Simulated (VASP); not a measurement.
Given:

```xyz
3
Lattice="0.0000 2.9333 2.9333 2.9333 0.0000 2.9333 2.9333 2.9333 0.0000" Properties=species:S:1:pos:R:3 pbc="T T T"
Sr     0.0000     0.0000     0.0000
F      1.4667     1.4667     1.4667
F      4.4000     4.4000     4.4000
```

Computed with PBE GGA, VASP's PBE PAW potentials (set 64) (plane waves; VASP 6.6.1). Settings: 600 eV cut-off, 6×6×6 Γ-centred mesh, Gaussian smearing of 0.050 eV, potentials Sr_sv F.

Each row applies one change to this cell, which was relaxed at other settings and keeps the small stress of the first row; at a fixed cut-off the stress holds a Pulay part, so it need not integrate to ΔE exactly. Stress is in GPa, positive when the cell is compressed; gaps are those on the k-mesh, and 0.00 means metallic.

```json
[
 {"change": "none", "ΔE (meV/atom)": "0.0", "σxx": "-0.17", "σyy": "-0.17", "σzz": "-0.17", "largest shear component, with its sign (GPa)": "0.00", "largest force (eV/Å)": "0.000", "gap (eV)": "6.73"},
 {"change": "atom 3 (F) moved by -0.150 Å along z", "ΔE (meV/atom)": "?", "σxx": "?", "σyy": "?", "σzz": "?", "largest shear component, with its sign (GPa)": "?", "largest force (eV/Å)": "?", "gap (eV)": "?"},
 {"change": "atom 2 (F) moved by 0.200 Å along z", "ΔE (meV/atom)": "?", "σxx": "?", "σyy": "?", "σzz": "?", "largest shear component, with its sign (GPa)": "?", "largest force (eV/Å)": "?", "gap (eV)": "?"},
 {"change": "shear strain γ_xy = +1.0 %", "ΔE (meV/atom)": "0.2", "σxx": "-0.16", "σyy": "-0.16", "σzz": "-0.16", "largest shear component, with its sign (GPa)": "-0.35", "largest force (eV/Å)": "0.024", "gap (eV)": "6.73"},
 {"change": "shear strain γ_xy = -2.0 %", "ΔE (meV/atom)": "0.8", "σxx": "-0.13", "σyy": "-0.13", "σzz": "-0.13", "largest shear component, with its sign (GPa)": "0.71", "largest force (eV/Å)": "0.048", "gap (eV)": "6.73"},
 {"change": "uniaxial strain of -3.0 % along x", "ΔE (meV/atom)": "6.2", "σxx": "3.49", "σyy": "1.17", "σzz": "1.17", "largest shear component, with its sign (GPa)": "0.00", "largest force (eV/Å)": "0.000", "gap (eV)": "6.79"},
 {"change": "atom 3 (F) moved by -0.100 Å along y", "ΔE (meV/atom)": "5.9", "σxx": "-0.01", "σyy": "0.06", "σzz": "-0.01", "largest shear component, with its sign (GPa)": "-0.78", "largest force (eV/Å)": "0.357", "gap (eV)": "6.71"},
 {"change": "uniaxial strain of -1.0 % along x", "ΔE (meV/atom)": "0.8", "σxx": "1.01", "σyy": "0.25", "σzz": "0.25", "largest shear component, with its sign (GPa)": "0.00", "largest force (eV/Å)": "0.000", "gap (eV)": "6.76"},
 {"change": "uniaxial strain of +2.0 % along x", "ΔE (meV/atom)": "2.0", "σxx": "-2.40", "σyy": "-0.90", "σzz": "-0.90", "largest shear component, with its sign (GPa)": "0.00", "largest force (eV/Å)": "0.000", "gap (eV)": "6.59"}
]
```

Task: Complete the blanks.

Result: 
- atom 2 (F) moved by 0.200 Å along z, ΔE (meV/atom): 23.9
- atom 2 (F) moved by 0.200 Å along z, σxx: 0.46
- atom 2 (F) moved by 0.200 Å along z, σyy: 0.46
- atom 2 (F) moved by 0.200 Å along z, σzz: 0.72
- atom 2 (F) moved by 0.200 Å along z, largest shear component, with its sign (GPa): -1.64
- atom 2 (F) moved by 0.200 Å along z, largest force (eV/Å): 0.725
- atom 2 (F) moved by 0.200 Å along z, gap (eV): 6.66
- atom 3 (F) moved by -0.150 Å along z, ΔE (meV/atom): 13.4
- atom 3 (F) moved by -0.150 Å along z, σxx: 0.18
- atom 3 (F) moved by -0.150 Å along z, σyy: 0.18
- atom 3 (F) moved by -0.150 Å along z, σzz: 0.34
- atom 3 (F) moved by -0.150 Å along z, largest shear component, with its sign (GPa): -1.19
- atom 3 (F) moved by -0.150 Å along z, largest force (eV/Å): 0.538
- atom 3 (F) moved by -0.150 Å along z, gap (eV): 6.69

Failed runs are left out, and for metals the shear rows, which the mesh's noise covers.

The compound is SrF2 in the fluorite structure.
